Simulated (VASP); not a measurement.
Given:

```yaml
crystal:
  lattice:
    - [0.00000, 1.90000, 1.90000]
    - [1.90000, 0.00000, 1.90000]
    - [1.90000, 1.90000, 0.00000]
  atoms:
    - { symbol: Rh, position: [0.00000, 0.00000, 0.00000] }
```

Calculation: r2SCAN meta-GGA, VASP's PBE PAW potentials (set 64) (plane waves; VASP). Numerical set-up: 480 eV cut-off, 20×20×20 Γ-centred mesh, first-order Methfessel-Paxton smearing of 0.10 eV, potentials Rh_pv.

Each row applies one change to this cell, which was relaxed at other settings and keeps the small stress of the first row; at a fixed cut-off the stress holds a Pulay part, so it need not integrate to ΔE exactly. Stress is in GPa, positive when the cell is compressed.

```json
[
 {"change": "none", "ΔE (meV/atom)": "0.0", "σxx": "1.16", "σyy": "1.16", "σzz": "1.16", "largest shear component, with its sign (GPa)": "0.00", "largest force (eV/Å)": "0.000"},
 {"change": "isotropic strain of +0.5 %", "ΔE (meV/atom)": "1.1", "σxx": "-2.99", "σyy": "-2.99", "σzz": "-2.99", "largest shear component, with its sign (GPa)": "0.00", "largest force (eV/Å)": "0.000"},
 {"change": "isotropic strain of -0.5 %", "ΔE (meV/atom)": "4.4", "σxx": "5.66", "σyy": "5.66", "σzz": "5.66", "largest shear component, with its sign (GPa)": "0.00", "largest force (eV/Å)": "0.000"},
 {"change": "isotropic strain of +1.0 %", "ΔE (meV/atom)": "7.4", "σxx": "-6.81", "σyy": "-6.81", "σzz": "-6.81", "largest shear component, with its sign (GPa)": "0.00", "largest force (eV/Å)": "0.000"},
 {"change": "isotropic strain of -1.0 %", "ΔE (meV/atom)": "14.7", "σxx": "10.55", "σyy": "10.55", "σzz": "10.55", "largest shear component, with its sign (GPa)": "0.00", "largest force (eV/Å)": "0.000"},
 {"change": "isotropic strain of +1.5 %", "ΔE (meV/atom)": "18.6", "σxx": "-10.31", "σyy": "-10.31", "σzz": "-10.31", "largest shear component, with its sign (GPa)": "0.00", "largest force (eV/Å)": "0.000"},
 {"change": "isotropic strain of -1.5 %", "ΔE (meV/atom)": "(withheld)", "σxx": "(withheld)", "σyy": "(withheld)", "σzz": "(withheld)", "largest shear component, with its sign (GPa)": "(withheld)", "largest force (eV/Å)": "(withheld)"},
 {"change": "isotropic strain of +2.0 %", "ΔE (meV/atom)": "34.4", "σxx": "-13.52", "σyy": "-13.52", "σzz": "-13.52", "largest shear component, with its sign (GPa)": "0.00", "largest force (eV/Å)": "0.000"},
 {"change": "isotropic strain of -2.0 %", "ΔE (meV/atom)": "54.5", "σxx": "21.54", "σyy": "21.54", "σzz": "21.54", "largest shear component, with its sign (GPa)": "0.00", "largest force (eV/Å)": "0.000"},
 {"change": "isotropic strain of +2.5 %", "ΔE (meV/atom)": "54.5", "σxx": "-16.46", "σyy": "-16.46", "σzz": "-16.46", "largest shear component, with its sign (GPa)": "0.00", "largest force (eV/Å)": "0.000"},
 {"change": "isotropic strain of -2.5 %", "ΔE (meV/atom)": "(withheld)", "σxx": "(withheld)", "σyy": "(withheld)", "σzz": "(withheld)", "largest shear component, with its sign (GPa)": "(withheld)", "largest force (eV/Å)": "(withheld)"},
 {"change": "isotropic strain of +3.0 %", "ΔE (meV/atom)": "78.5", "σxx": "-19.14", "σyy": "-19.14", "σzz": "-19.14", "largest shear component, with its sign (GPa)": "0.00", "largest force (eV/Å)": "0.000"},
 {"change": "isotropic strain of -3.0 %", "ΔE (meV/atom)": "122.5", "σxx": "34.37", "σyy": "34.37", "σzz": "34.37", "largest shear component, with its sign (GPa)": "0.00", "largest force (eV/Å)": "0.000"}
]
```

What belongs in the gaps?

- isotropic strain of -1.5 %, ΔE (meV/atom): 31.3
- isotropic strain of -1.5 %, σxx: 15.83
- isotropic strain of -1.5 %, σyy: 15.83
- isotropic strain of -1.5 %, σzz: 15.83
- isotropic strain of -1.5 %, largest shear component, with its sign (GPa): 0.00
- isotropic strain of -1.5 %, largest force (eV/Å): 0.000
- isotropic strain of -2.5 %, ΔE (meV/atom): 84.8
- isotropic strain of -2.5 %, σxx: 27.71
- isotropic strain of -2.5 %, σyy: 27.71
- isotropic strain of -2.5 %, σzz: 27.71
- isotropic strain of -2.5 %, largest shear component, with its sign (GPa): 0.00
- isotropic strain of -2.5 %, largest force (eV/Å): 0.000

Failed runs are left out, and for metals the shear rows, which the mesh's noise covers.

The compound is Rh in the fcc structure. The cell was not relaxed at this level.
